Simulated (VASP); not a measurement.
Input of a VASP 6.6.1 run:

Contents of INCAR:

```
ALGO     = Fast           # electronic algorithm
EDIFF    = 1E-6           # SCF threshold, eV
ENCUT    = 520            # plane-wave cutoff, eV
ISIF     = 2              # what is computed and relaxed
ISMEAR   = 0              # smearing method
ISPIN    = 2              # spin polarisation
LASPH    = T              # aspherical terms in the spheres
LCHARG   = T              # write CHGCAR
LDAU     = T              # DFT+U
LDAUJ    = 0 0          
LDAUL    = 2 -1           # shell
LDAUPRINT= 1            
LDAUTYPE = 2            
LDAUU    = 5 0            # U, eV
LELF     = T              # ELF
LMAXMIX  = 4              # l up to which the mixer works
LORBIT   = 11             # projections on sites
LREAL    = F              # projectors in reciprocal space
LVHAR    = T            
LWAVE    = F              # write WAVECAR
MAGMOM   = 2 2 0 0        # initial moments
NBANDS   = 31             # bands
NELM     = 100            # most SCF steps
NUPDOWN  = 3              # fixed moment
PREC     = Accurate       # precision mode
SIGMA    = 0.05           # smearing width, eV
```

File KPOINTS:

```
k-points
0
Gamma
  5 5 3
```

File POSCAR:

```
VSe
1.0
    4.1296349900      0.0000000000      0.0000000000
    0.0000000000      4.1296349900      0.0000000000
    0.0000000000      0.0000000000      6.0465743100
V Se
2 2
Direct
    0.0000000000      0.0000000000      0.0000000000
    0.5000000000      0.5000000000      0.0000000000
    0.5000000000      0.0000000000      0.2670000000
    0.0000000000      0.5000000000      0.7330000000
```

Potentials or basis: VASP PAW LDA potentials, release 64 (V_sv, Se).

The run is started by

```bash
$ cat potpaw_LDA.64/V_sv/POTCAR potpaw_LDA.64/Se/POTCAR > POTCAR
$ mpirun -np 1 vasp_std > vasp.out
```

Task: What does it give for the largest force?

Result: 1.332 eV/Å.

Task: Estimate the pressure.

Result: -8.8 GPa.

Forces in eV/Å, atoms in the order of the input:
```
V    0.000  0.000  0.000
V    0.000  0.000  0.000
Se   0.000  0.000 -1.332
Se   0.000  0.000  1.332
```

Caveat: the total moment is fixed, so each spin has its own Fermi level; forces of over 1 eV/Å show positions far from the minimum, so gaps and moduli don't describe the material at rest. The state reached can hang on the start; a lower one may exist.

Time and hardware: the LDA+U single point behind this (4 atoms in its input) took 2.8 min on one MPI rank of Intel Xeon Platinum 8488C (Sapphire Rapids). The host was shared with other jobs, which can slow a run.
